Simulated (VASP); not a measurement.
Set up this calculation in VASP 6.6.1, as the native input.

- Task: relaxation of the atoms
- Functional: LDA
- Potentials or basis: VASP PAW LDA potentials, release 64 (Li_sv, Ti_sv)
- Cutoff: 520 eV
- k mesh: 12 × 12 × 6
- Occupations: methfessel-paxton, width 0.1 eV
- Spin: no spin polarisation
- Further INCAR settings: ALGO = Normal; EDIFF = 1e-06; IBRION = 2; EDIFFG = -0.02; NSW = 60

The structure of LiTi lies in POSCAR:

```
LiTi
1.0
    2.2355765700     -1.3268297300      0.0000000000
    2.2355765700      1.3268297300      0.0000000000
   -0.9941912000      0.0000000000      4.4879462700
Li Ti
1 1
Direct
    0.3281259500      0.3281259500      0.2456516200
    0.6718660600      0.6718660600      0.7543493500
```

The cell was built by a generator and needn't be a form met in nature.

These files were run (other wordings do the same):

INCAR

```
SYSTEM = LiTi
PREC = Accurate ; ENCUT = 520
EDIFF = 1E-6 ; ISMEAR = 1
SIGMA = 0.1 ; LREAL = .False.
LASPH = .True. ; NELM = 80
ALGO = Normal ; ISIF = 2
LWAVE = .False. ; LCHARG = .False.
IBRION = 2 ; NSW = 60
EDIFFG = -0.02
```

KPOINTS

```
regular mesh
0
Gamma
  12 12 6
  0 0 0
```

Potentials or basis: VASP PAW LDA potentials, release 64 (Li_sv, Ti_sv).

Command:

```bash
$ cat potpaw_LDA.64/Li_sv/POTCAR potpaw_LDA.64/Ti_sv/POTCAR > POTCAR
$ mpirun -np 1 vasp_std > vasp.out
```

Results of the run:

- Energy gained by relaxing: 28.3 meV/atom
- Ionic steps: 11
- Largest force after relaxing: 0.016 eV/Å
- Band gap on the k mesh: none (metal or under the smearing width)

Wall time 7.9 min on 1 thread of Intel(R) Xeon(R) Platinum 8375C CPU @ 2.90GHz (Ice Lake), with other jobs on the host, peak memory 0.2 GiB.
